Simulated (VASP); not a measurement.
Method: PBE GGA with D4 dispersion, VASP's PBE PAW potentials (set 64) (plane waves; VASP).

Input for VASP

**KPOINTS**
```
kpoints
0
gamma
 7 7 7
0 0 0
```

POSCAR:
```
HgSe
1.0
  0.0000000000   3.0400000000   3.0400000000
  3.0400000000   0.0000000000   3.0400000000
  3.0400000000   3.0400000000   0.0000000000
Hg Se
1 1
Direct
  0.0000000000   0.0000000000   0.0000000000
  0.2500000000   0.2500000000   0.2500000000
```

INCAR:
```
SYSTEM = HgSe
PREC = Accurate
ENCUT = 520
EDIFF = 1E-6
NELM = 100
ALGO = Normal
LREAL = .FALSE.
LASPH = .TRUE.
ISMEAR = 0
SIGMA = 0.05
GGA = PE
IVDW = 13
LMAXMIX = 6
LWAVE = .FALSE.
LCHARG = .FALSE.
IBRION = 2
ISIF = 3
NSW = 60
EDIFFG = -0.01
```

POTCAR, in this order: Hg Se (PBE.64 set). Program: vasp_std.

Task: What will the output report for the number of irreducible k-points (NKPTS), largest plane-wave count, number of space-group operations, FFT grid (NGX, NGY, NGZ)?

Result: 
```json
{
  "number of irreducible k-points (NKPTS)": "20",
  "largest_plane_wave_count": "1532",
  "number_of_space_group_operations": "24",
  "FFT grid (NGX, NGY, NGZ)": "32 × 32 × 32"
}
```

The compound is HgSe in the zinc blende structure. This run relaxes it. Symmetry was kept, so distortions that lower it aren't found.
